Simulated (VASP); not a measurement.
MoSe₂ (2H layered) is relaxed at rising pressure, each step from the one before. Symmetry mostly holds the structure type, and other phases were not tried. The mesh follows the cell, and a change of mesh leaves a small step in the series.

Given:

MoSe$_{2}$ is taken in the hexagonal space group P6₃/mmc (No. 194), Pearson symbol hP6. Conventional cell: a = b = 3.2717 Å, c = 13.0597 Å, α = β = 90.00°, γ = 120.00°. Mo on 2c sees 6 Se at 2.519 Å (trigonal prismatic). Se on 4f sees 3 Mo at 2.519 Å (trigonal pyramidal). (Neighbours: up to the widest gap in distance over summed covalent radii, below 1.35, at either atom; cation-cation and far metal-metal contacts left out.)

Computed with PBEsol GGA, VASP's PBE PAW potentials (set 64) (plane waves; VASP). Run with 500 eV cut-off, 8×8×2 Γ-centred mesh, Gaussian smearing of 0.050 eV (at 30 and 45 GPa the denser meshes of the table and first-order Methfessel–Paxton smearing of 0.1 eV), potentials Mo_sv Se.

Without a dispersion term in the relaxation, distances and binding between the weakly bound layers, chains or molecules are unreliable, and so is what depends on them.

```tsv
P (GPa)	V (Å³/atom)	H − H(0) (eV/atom)	space group	k-mesh
0	20.18	0.000	P6_3/mmc	8×8×2
5	18.41	0.598	P6_3/mmc	8×8×2
10	17.50	1.158	P6_3/mmc	8×8×2
20	16.30	2.211	P6_3/mmc	8×8×2
30	15.44	3.200	P6_3/mmc	11×11×3
45	14.45	4.597	P6_3/mmc	12×12×3
```

Pressures at which the relaxation failed are left out.
